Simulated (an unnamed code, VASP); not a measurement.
**SrO in two plane-wave programs**

Wanted: the spread between two codes on one cell, functional and k mesh. The structure shown is the end of the unnamed-code relaxation below.

Program: the unnamed code. Level of theory: plane waves, with VASP 6.6.1 beside it; PBEsol. Results are calculated unless marked as measured.

**1. Set-up**

Symmetry: Fm-3m, No. 225, cubic system. Conventional cell: a = 5.123 Å, b = 5.123 Å, c = 5.123 Å, α = 90.00°, β = 90.00°, γ = 90.00°. Nearest to Sr lie 6 O at 2.56 Å. Nearest to O lie 6 Sr at 2.56 Å. Farther neighbours and most contacts between anions are not listed.

**2. The unnamed code: relaxation, PBEsol**

The unnamed code runs on its PAW soft_1 files.

This run makes the geometry at which the two programs are then compared.

Input file input.yaml:

```yaml
crystal:
  lattice:
    - [3.622184, 0.0, 0.0]
    - [0.0, 3.622184, 0.0]
    - [0.0, 0.0, 5.122542]
  atoms:
    - { symbol: Sr, position: [0.0, 0.0, 0.0] }
    - { symbol: Sr, position: [0.5, 0.5, 0.5] }
    - { symbol: O, position: [0.0, 0.0, 0.5] }
    - { symbol: O, position: [0.5, 0.5, 0.0] }
kpoints:
  mp_grid: { grid: [8, 8, 6] }
scf:
  occupations: { method: fermi_dirac, width: 0.02 }
hamiltonian:
  xc: pbesol
  pseudopotentials: { kind: paw, paw: { folder: soft_1 }, xc_functional: pbe }
basis:
  ecutwfc: 600
output:
  forces: true
  stress: true
  write_density: true
  write_potential: true
  elf: true
  volumetric_format: npy
relax:
  f_tol: 0.005
  max_steps: 70
  cell: { stress_tol: 0.02, p_target: 0, fix: [a, b, alpha, beta, gamma] }
```

Run with:

```sh
$ dft run input.yaml --threads 4 --pin off --max-ram 18432MiB --backend cpu --events-out ev --progress --plain --runs-dir out
```

Numbers of over 12 decimals in the logs are rounded to 6 here.

What it wrote:

```text
Engine: dft, aarch64-unknown-linux-gnu
Pseudopotentials: kind: paw
Pseudopotential: Sr, paw, valence charge 10, recommended cutoff 420 eV (normal), soft_1/Sr.paw
Pseudopotential: O, paw, valence charge 6, recommended cutoff 420 eV (normal), soft_1/O.paw
Functional definition: PBEsol
  exchange = pbesol_x
  correlation = pbesol_c
Crystal: 4 atoms, lattice volume = 67.209 Å³
Basis set: ecut = 600 eV, 2245 PW (Γ), exchange–correlation on 60×60×90 points (8 copies of the dense FFT grid, shifted against one another)
Bands: 20, of which v1, the nominal top of the filled ones, is band 16 counted from 1 (15 counted from 0)
Symmetry: 32 space group operations
Space group: Fm-3m (ITA 225), of the structure as read, at distance tolerance 4.1e-5 Å
k-points: 60 of 384
Non-local potential: Sr, projectors of the file, l = 0: 3, l = 1: 2, l = 2: 2
Non-local potential: O, projectors of the file, l = 0: 2, l = 1: 2, l = 2: 1
PAW form: soft (Blöchl's): semilocal exchange-correlation on the pseudo side does not see the compensation charge
PAW frozen core: Sr, regenerated for the run's functional, and the local potential with it (the file was generated under x = pbe(κ = 0.804, μ = 0.219515), c = pbe(β = 0.066725))
PAW frozen core: O, regenerated for the run's functional, and the local potential with it (the file was generated under x = pbe(κ = 0.804, μ = 0.219515), c = pbe(β = 0.066725))
PAW one-centre angular grid: Sr, 110 points (default); XC on 64 Gauss nodes
PAW one-centre angular grid: O, 110 points (default); XC on 64 Gauss nodes
Initial density: superposition of atomic densities (chi_scale 0.1, normalization cell, long waves kept (reshape's long-wave potential 0.00 eV rms))
Initial wavefunctions: pseudopotential atomic-orbital guess
Functional: x = pbesol(κ = 0.804, μ = 0.123457), c = pbesol(β = 0.046)
SCF iter   1: F=—  HF=-8113.352638 eV  |F-HF|=—  |Δ(HF+E_count)|=         —  Δρ=9.73e-2  dr2=5.34e0  ethr=3.10e-3  ⟨swp⟩=9.7  Hψ=8056  notcnv=0
preconditioner: auto → none  [insulator: Δε(μ)=1.807 eV  Ē_g=14.545 eV  σ=0.020 eV  W_gap=1.00  n_scr=14 (ndim 8)  ℏωp=24.0 eV  f_vac=0.000  D(μ)=0.00/eV (n_scr^D=0)  ε∞_Penn≈3.7]
SCF iter   2: F=—  HF=-8112.226684 eV  |F-HF|=—  |Δ(HF+E_count)|=    1.13e0  Δρ=1.58e-2  dr2=1.77e-1  ethr=3.10e-3  ⟨swp⟩=3.6  Hψ=3187  notcnv=0
SCF iter   3: F=—  HF=-8112.261017 eV  |F-HF|=—  |Δ(HF+E_count)|=   3.43e-2  Δρ=7.87e-3  dr2=3.82e-2  ethr=5.54e-4  ⟨swp⟩=2.2  Hψ=1653  notcnv=0
SCF iter   4: F=—  HF=-8112.283805 eV  |F-HF|=—  |Δ(HF+E_count)|=   2.28e-2  Δρ=8.57e-4  dr2=4.38e-4  ethr=1.20e-4  ⟨swp⟩=4.0  Hψ=2430  notcnv=0
SCF iter   5: F=—  HF=-8112.283903 eV  |F-HF|=—  |Δ(HF+E_count)|=   9.75e-5  Δρ=1.19e-4  dr2=3.05e-6  ethr=1.37e-6  ⟨swp⟩=2.0  Hψ=2159  notcnv=0
SCF iter   6: F=—  HF=-8112.283935 eV  |F-HF|=—  |Δ(HF+E_count)|=   3.20e-5  Δρ=9.62e-6  dr2=3.26e-8  ethr=3.13e-10  ⟨swp⟩=11.3  Hψ=10054  notcnv=0
SCF iter   7: F=-8112.283935 eV  HF=-8112.283935 eV  |F-HF|=1.91e-11  |Δ(HF+E_count)|=   3.80e-9  Δρ=1.05e-6  dr2=1.88e-10  ethr=1.02e-10  ⟨swp⟩=7.0  Hψ=8441  notcnv=0
SCF 1 converged in 7 iterations: F = -8112.283935 eV  dr2 = 1.88e-10
  greatest PAW one-centre occupation: 0.987 electrons in one spin orbital (limit 2), on the Sr atom at site 1 (counted from 0), in its partial waves of l = 0
relax step   1: F+E_penalty+E_count = -8112.28393492 eV  Δ(F+E_penalty+E_count) = +0.000e0 eV  max|allowed force component| = 4.849e-29 eV/Å  Δτ_max = 0.0000 Å  P = -0.003 GPa  Ω = 67.209 Å³  fix = [a, b, alpha, beta, gamma]  reactions: a -0.003, b -0.003 GPa  (7 SCF iters, dr2 threshold 1.00e-7 eV, accepted)
Initial density: handed on by an earlier stage of this run
Initial wavefunctions: pseudopotential atomic-orbital guess (no wavefunctions were taken with the density)
iter 1 solved again at ethr=3.78e-6 eV; its pass at ethr=3.10e-3 eV (dr2=1.21e-3 eV) is discarded
SCF iter   1: F=—  HF=-8112.283905 eV  |F-HF|=—  |Δ(HF+E_count)|=         —  Δρ=3.97e-6  dr2=9.97e-9  ethr=3.78e-6  ⟨swp⟩=3.3  Hψ=11549  notcnv=0
eigensolver tolerance schedule: the retry pair's looser diagonalisation over-reported the residual by 121476.72 of it (diagonalisation noise at an unbounded share of the residual, at the tolerance the schedule requests for it); recorded, not acted on — ethr = c·dr2/N_el stays at c = 1.0e-1
preconditioner: auto → none  [insulator: Δε(μ)=3.197 eV  Ē_g=14.680 eV  σ=0.020 eV  W_gap=1.00  n_scr=14 (ndim 8)  ℏωp=24.0 eV  f_vac=0.000  D(μ)=0.00/eV (n_scr^D=0)  ε∞_Penn≈3.7]
SCF iter   2: F=—  HF=-8112.283935 eV  |F-HF|=—  |Δ(HF+E_count)|=   3.00e-5  Δρ=3.94e-6  dr2=1.10e-8  ethr=3.12e-11  ⟨swp⟩=4.2  Hψ=3968  notcnv=0
SCF iter   3: F=—  HF=-8112.283935 eV  |F-HF|=—  |Δ(HF+E_count)|=   2.05e-9  Δρ=1.79e-6  dr2=2.44e-9  ethr=3.12e-11  ⟨swp⟩=2.2  Hψ=1451  notcnv=0
SCF iter   4: F=—  HF=-8112.283935 eV  |F-HF|=—  |Δ(HF+E_count)|=  5.31e-10  Δρ=7.47e-7  dr2=4.03e-10  ethr=7.62e-12  ⟨swp⟩=2.1  Hψ=1440  notcnv=0
iter 5 did not close the SCF: its close was put off for the readings that it lacked (scf_convergence_deferred on its scf_iter line)
SCF iter   5: F=-8112.283935 eV  HF=-8112.283935 eV  |F-HF|=5.46e-12  |Δ(HF+E_count)|=  8.55e-11  Δρ=8.98e-8  dr2=4.01e-12  ethr=1.26e-12  ⟨swp⟩=2.7  Hψ=1939  notcnv=0
SCF iter   6: F=-8112.283935 eV  HF=-8112.283935 eV  |F-HF|=9.09e-13  |Δ(HF+E_count)|=  2.73e-12  Δρ=5.03e-8  dr2=1.77e-12  ethr=1.00e-12  ⟨swp⟩=4.8  Hψ=5785  notcnv=0
SCF 2 converged in 6 iterations: F = -8112.283935 eV  dr2 = 1.77e-12
relax step   2: F+E_penalty+E_count = -8112.28393492 eV  Δ(F+E_penalty+E_count) = -5.730e-11 eV  max|allowed force component| = 3.944e-30 eV/Å  Δτ_max = 0.0000 Å  P = -0.003 GPa  Ω = 67.209 Å³  fix = [a, b, alpha, beta, gamma]  reactions: a -0.003, b -0.003 GPa  stress off target by 3.08e-3 GPa on what of the cell is left free  SCF on the basis re-selected at this cell (its energy is not comparable with the rows above)  (6 SCF iters)
basis re-selected at this cell: Δ(F+E_penalty+E_count) = -5.730e-11 eV, ΔP = -0.000 GPa vs the last step (what re-selecting the basis moved, of the pressure what is left beyond the Pulay correction that the steps carried, after the strain that the cell walked since its last selection, with what the two solves' SCF thresholds leave and, on support functions, any second-order correction that the steps lacked; it is no  [...]
SCF converged after 6 iterations
Free energy (F): -8112.283935 eV
Harris-Foulkes:  -8112.283935 eV  (|F-HF|=9.09e-13)
Internal energy: -8112.283935 eV  (E = F + TS)
E sigma→0 (E₀):  -8112.283935 eV
Fermi energy:    9.513770 eV
--- Per-component energies (eV) ---
  E_band       = -113.858890
  E_kinetic    = 806.961975
  E_local      = -1749.002188  (includes V_loc(G=0)·N_el)
  E_nonlocal   = 574.374932
  E_hartree    = 461.356404
  E_xc         = -493.044321
  E_vxc        = -497.668237  (∫ρ·V_xc dr)
  E_paw        = -5592.880691  (= ΣΔE_a)
  E_vpaw       = -171.238575  (= ΣTr[D̂ρ^β])
  E_aug_tail   = 0.000375  (compensation charges beyond the density's cutoff)
  E_ewald      = -2120.389694
  E_core_change = 0.339272  (= ΣΔE_core)
  E_smearing   = -0.000000  (= −TS)
  E_closure    = -0.000000  (closes the sum)
  Σ components = -8112.283935   (vs F -8112.283935, Δ=0.00e0)
--- Forces (eV/Å), atoms counted from 1 ---
  atom   1  Sr    -0.00000000    -0.00000000    -0.00000000
  atom   2  Sr    -0.00000000    -0.00000000    -0.00000000
  atom   3  O     -0.00000000    -0.00000000    -0.00000000
  atom   4  O     -0.00000000    -0.00000000     0.00000000
  max |Σ_I F_I| component: 3.37e-28 eV/Å
--- Stress (GPa, compression-positive) ---
       -0.003159       0.000000      -0.000000
        0.000000      -0.003159       0.000000
       -0.000000       0.000000      -0.003082
  P = ⅓ Tr σ = -0.0031 GPa (-0.031 kbar)
--- Band table (eV; the first three rows and the last of 60) ---
  k-point 0: bands = [... 12 lower, 7.8418, 7.9104, 7.9104, 7.9104, 11.1075, 11.8416, 14.1474, 14.1474]
  k-point 1: bands = [... 12 lower, 7.8240, 7.8240, 7.8760, 7.8760, 11.2390, 12.2463, 13.7879, 14.4525]
  k-point 2: bands = [... 12 lower, 7.7887, 7.7887, 7.8108, 7.8108, 11.6262, 13.0224, 13.0241, 14.7410]
  k-point 59: bands = [... 12 lower, 7.5005, 7.5005, 7.5005, 7.5005, 13.9048, 13.9048, 13.9048, 13.9048]
--- Relaxed structure (1 steps of the walk, 1 accepted, 1 SCFs on fresh bases) ---
  F+E_penalty+E_count = -8112.28393492 eV   max|allowed force component| = 3.944e-30 eV/Å   (the final SCF, on the basis selected at the relaxed cell)
  cell:  # Å, volume = 67.2089 Å³
    - [3.622184, 0.0, 0.0]
    - [0.0, 3.622184, 0.0]
    - [0.0, 0.0, 5.122542]
  atoms:
    - { symbol: Sr, position: [0.0, 0.0, 0.0] }
    - { symbol: Sr, position: [0.5, 0.5, 0.500000] }
    - { symbol: O, position: [0.0, 0.0, 0.500000] }
    - { symbol: O, position: [0.5, 0.5, 0.0] }
```

Together with a second run for the bands (not shown), it took 8.3 s on 4 threads of Arm Neoverse V2, shared host.

**3. VASP: single point, PBEsol**

The same cell, functional, mesh and smearing now go to VASP, with its own data sets.

Lines of VASP's logs that name or quote its potential files are left out.

Input file INCAR:

```
SYSTEM = SrO
ALGO = Normal
EDIFF = 1E-6
ENCUT = 520
GGA = PS
ISIF = 2
ISMEAR = -1
LASPH = .True.
LCHARG = .False.
LREAL = .False.
LWAVE = .False.
NBANDS = 24
NELM = 60
PREC = Accurate
SIGMA = 0.02
```

Input file POSCAR:

```
SrO
1.0
    3.6221840000      0.0000000000      0.0000000000
    0.0000000000      3.6221840000      0.0000000000
    0.0000000000      0.0000000000      5.1225420000
Sr O
2 2
Direct
    0.0000000000      0.0000000000      0.0000000000
    0.5000000000      0.5000000000      0.5000000000
    0.0000000000      0.0000000000      0.5000000000
    0.5000000000      0.5000000000      0.0000000000
```

Input file KPOINTS:

```
k-points
0
Gamma
  8 8 6
  0 0 0
```

Potentials, in the order of the species: Sr_sv and O (PBE family, release 64).

Run with:

```sh
$ mpirun -np 1 vasp_std > vasp.out
```

What it wrote:

```text
[banner, memory and clock lines left out]
POSCAR found type information on POSCAR SrO
 POSCAR found :  2 types and       4 ions
|                                                                             |
|                                                                             |
|     You enforced a specific xc type in the INCAR file but a different       |
|     [... a line on the potential file left out ...]
|     I HOPE YOU KNOW WHAT YOU ARE DOING!                                     |
|                                                                             |

 LDA part: xc-table for (Slater+PW92), standard interpolation
 POSCAR, INCAR and KPOINTS ok, starting setup
 FFT: planning ... GRIDC
 FFT: planning ... GRID_SOFT
 FFT: planning ... GRID
 WAVECAR not read
 entering main loop
N       E                     dE             d eps       ncg     rms          rms(c)
DAV:   1     0.175465453966E+03    0.17547E+03   -0.16993E+04  2880   0.130E+03
DAV:   2    -0.193300323123E+02   -0.19480E+03   -0.18165E+03  3960   0.282E+02
DAV:   3    -0.289627750787E+02   -0.96327E+01   -0.95654E+01  4368   0.577E+01
DAV:   4    -0.292327337971E+02   -0.26996E+00   -0.26986E+00  3920   0.758E+00
DAV:   5    -0.292348350895E+02   -0.21013E-02   -0.21012E-02  3968   0.761E-01    0.247E+01
DAV:   6    -0.254921640357E+02    0.37427E+01   -0.18002E+01  3472   0.230E+01    0.298E+01
DAV:   7    -0.253608842362E+02    0.13128E+00   -0.14359E+00  3720   0.646E+00    0.199E+01
DAV:   8    -0.252962369517E+02    0.64647E-01   -0.61510E-01  3016   0.514E+00    0.171E+00
DAV:   9    -0.252769498061E+02    0.19287E-01   -0.75953E-02  4144   0.175E+00    0.467E-01
DAV:  10    -0.252783092893E+02   -0.13595E-02   -0.67596E-03  3568   0.444E-01    0.220E-01
DAV:  11    -0.252783727034E+02   -0.63414E-04   -0.90233E-04  3744   0.164E-01    0.220E-02
DAV:  12    -0.252784062707E+02   -0.33567E-04   -0.83044E-05  3712   0.491E-02    0.335E-02
DAV:  13    -0.252784026486E+02    0.36221E-05   -0.91062E-06  3024   0.200E-02    0.124E-02
DAV:  14    -0.252784026895E+02   -0.40896E-07   -0.18393E-06  2608   0.842E-03
   1 F= -.25278403E+02 E0= -.25278403E+02  d E =-.411317E-13
```

Parts of OUTCAR (step 3):

```text
 ion  position               nearest neighbor table
   1  0.000  0.000  0.000-   4 2.56   4 2.56   4 2.56   4 2.56   3 2.56   3 2.56   2 3.62   2 3.62
                             2 3.62   2 3.62   2 3.62   2 3.62   2 3.62   2 3.62
   2  0.500  0.500  0.500-   3 2.56   3 2.56   3 2.56   3 2.56   4 2.56   4 2.56   1 3.62   1 3.62
                             1 3.62   1 3.62   1 3.62   1 3.62   1 3.62   1 3.62
   3  0.000  0.000  0.500-   2 2.56   2 2.56   2 2.56   2 2.56   1 2.56   1 2.56
   4  0.500  0.500  0.000-   1 2.56   1 2.56   1 2.56   1 2.56   2 2.56   2 2.56

   2 primitive cells build up your supercell.

   2 primitive cells build up your supercell.

----------------------------------------------------------------------------------------

  volume of cell :      33.6044

  direct lattice vectors                    reciprocal lattice vectors
    -1.811092000 -1.811092000 -2.561271000    -0.276076533  0.000000000 -0.195215579
     1.811092000 -1.811092000 -2.561271000     0.276076533  0.000000000 -0.195215579
     0.000000000 -3.622184000  0.000000000     0.000000000 -0.276076533  0.195215579

 Following reciprocal coordinates:
            Coordinates               Weight
  0.000000  0.000000  0.000000      1.000000
  0.125000  0.000000  0.000000      4.000000
  0.250000  0.000000  0.000000      4.000000
  0.375000  0.000000  0.000000      4.000000
  0.500000  0.000000  0.000000      2.000000
  0.125000  0.125000  0.000000      4.000000
  0.250000  0.125000  0.000000      8.000000
  0.375000  0.125000  0.000000      8.000000
[...]
10     -12.0711      2.00000
     11       0.8836      2.00000
     12       1.1136      2.00000
     13       1.4455      2.00000
     14       1.4455      2.00000
     15       1.5063      2.00000
     16       1.5063      2.00000
     17       4.8222      0.00000
     18       5.8509      0.00000
     19       7.3750      0.00000
     20       8.0369      0.00000
     21       8.0369      0.00000
     22       9.0973      0.00000
     23      10.0479      0.00000
     24      10.3520      0.00000

 k-point    17 :       0.1250    0.0000    0.1667
  band No.  band energies     occupation
      1     -30.6287      2.00000
      2     -30.4742      2.00000
      3     -14.0491      2.00000
      4     -13.9054      2.00000
      5     -12.9488      2.00000
      6     -12.6337      2.00000
      7     -12.3194      2.00000
      8     -12.3082      2.00000
      9     -12.2706      2.00000
     10     -11.9224      2.00000
     11       0.8388      2.00000
     12       0.9570      2.00000
     13       1.1710      2.00000
     14       1.2776      2.00000
     15       1.2882      2.00000
     16       1.3239      2.00000
     17       5.2549      0.00000
     18       6.3158      0.00000
     19       7.5113      0.00000
     20       8.0997      0.00000
     21       8.1721      0.00000
     22       9.3622      0.00000
     23      10.4111      0.00000
     24      10.5309      0.00000

 k-point    18 :       0.2500    0.0000    0.1667
  band No.  band energies     occupation
      1     -30.5927      2.00000
      2     -30.4739      2.00000
      3     -14.3904      2.00000
      4     -14.3012      2.00000
      5     -12.9391      2.00000
      6     -12.5606      2.00000
      7     -12.3635      2.00000
      8     -12.3172      2.00000
      9     -11.8256      2.00000
     10     -11.6088      2.00000
     11       0.3713      2.00000
     12       0.4513      2.00000
     13       0.8993      2.00000
     14       0.9259      2.00000
     15       0.9295      2.00000
     16       1.0977      2.00000
     17       6.3545      0.00000
     18       7.3138      0.00000
     19       7.4502      0.00000
     20       8.5689      0.00000
     21       8.8911      0.00000
     22       9.2890      0.00000
     23      10.6030      0.00000
     24      11.0560      0.00000

 k-point    19 :       0.3750    0.0000    0.1667
  band No.  band energies     occupation
      1     -30.5474      2.00000
      2     -30.4828      2.00000
      3     -14.6683      2.00000
      4     -14.6233      2.00000
      5     -12.8091      2.00000
      6     -12.4819      2.00000
      7     -12.4672      2.00000
      8     -12.3340      2.00000
      9     -11.4871      2.00000
     10     -11.3739      2.00000
     11      -0.1409      2.00000
     12      -0.0720      2.00000
     13       0.5769      2.00000
     14       0.5919      2.00000
     15       0.8535      2.00000
     16       0.9666      2.00000
     17       7.4657      0.00000
     18       7.6892      0.00000
     19       8.3232      0.00000
     20       8.5409      0.00000
     21       9.1969      0.00000
     22       9.9719      0.00000
     23      10.8394      0.00000
     24      10.8433      0.00000

 [... further k-points ...]

------------------------ aborting loop because EDIFF is reached ----------------------------------------

  FORCE on cell =-STRESS in cart. coord.  units (eV):
  Direction    XX          YY          ZZ          XY          YZ          ZX
  --------------------------------------------------------------------------------------
  augment    20.16636    20.16636    20.16680    -0.00000     0.00000     0.00000
  -------------------------------------------------------------------------------------
  Total        0.2605958      0.2605958      0.2608476      0.0000000      0.0000000      0.0000000
  in kB        6.2122872      6.2122872      6.2182889      0.0000000      0.0000000      0.0000000
  external PRESSURE =       6.2142878 kB  Pullay stress =       0.0000000 kB

 VOLUME and BASIS-vectors are now :
 -----------------------------------------------------------------------------
  energy-cutoff  :      520.00
  volume of cell :       67.21
      direct lattice vectors                 reciprocal lattice vectors
     3.622184000  0.000000000  0.000000000     0.276076533  0.000000000  0.000000000
     0.000000000  3.622184000  0.000000000     0.000000000  0.276076533  0.000000000
     0.000000000  0.000000000  5.122542000     0.000000000  0.000000000  0.195215579

 POSITION                                       TOTAL-FORCE (eV/Angst)
 -----------------------------------------------------------------------------------
      0.00000      0.00000      0.00000        -0.000000     -0.000000      0.000000
      1.81109      1.81109      2.56127         0.000000      0.000000      0.000000
      0.00000      0.00000      2.56127        -0.000000     -0.000000     -0.000000
      1.81109      1.81109      0.00000         0.000000      0.000000     -0.000000
 -----------------------------------------------------------------------------------
    total drift:                                0.000000      0.000000      0.000000

  FREE ENERGIE OF THE ION-ELECTRON SYSTEM (eV)
  ---------------------------------------------------
  free  energy   TOTEN  =       -25.2784026895 eV

  energy  without entropy=      -25.2784026895  energy(sigma->0) =      -25.27840269

[... 5 further parts left out ...]
```

The run ends at a pressure of 0.62 GPa.

**4. Differences**

Known differences besides the potentials themselves: the cutoff is 600 eV in the unnamed code and 520 eV in VASP; the unnamed code makes its cores anew for this functional, VASP keeps those of its PBE data sets; the unnamed code's pressure holds a Pulay correction, VASP's none. Total energies have different zeros and are not compared.

The two programs side by side:

| quantity | unnamed code | VASP | difference |
| --- | --- | --- | --- |
| pressure (GPa) | 0.00 | 0.62 | -0.62 |
| gap on the k mesh (eV) | 3.197 | 3.147 | +0.050 |

A gap on the mesh is an upper bound, since the band edges may lie between its points.

**5. Results**

```yaml
difference_in_gap_on_the_k_mesh_single_point_pbesol: 0.050 eV
difference_in_pressure_single_point_pbesol: -0.62 GPa
```

The difference in gap on the k mesh is 0.050 eV (single point, PBEsol), within the 0.08 eV picked in this series as the mark of a large difference. 1 further pair of this series is not shown here. Such differences can come from data sets, numerical settings and the points named under the comparisons, not from the functional's error against experiment.

[Lines on the potential files, build, host, timing and source positions are cut from VASP's logs without a mark.]

[Logs are printed without paths, hosts, clocks, repeated set-up lines and the standing remarks that a program may print on its own settings, such as how far it seeks lower states.]

[Hosts, paths, dates, database ids (printed as entryN), source tags and the programs' standing remarks are cut or masked in the printed files.]

[VASP runs that did not converge can be left out without a line of their own.]
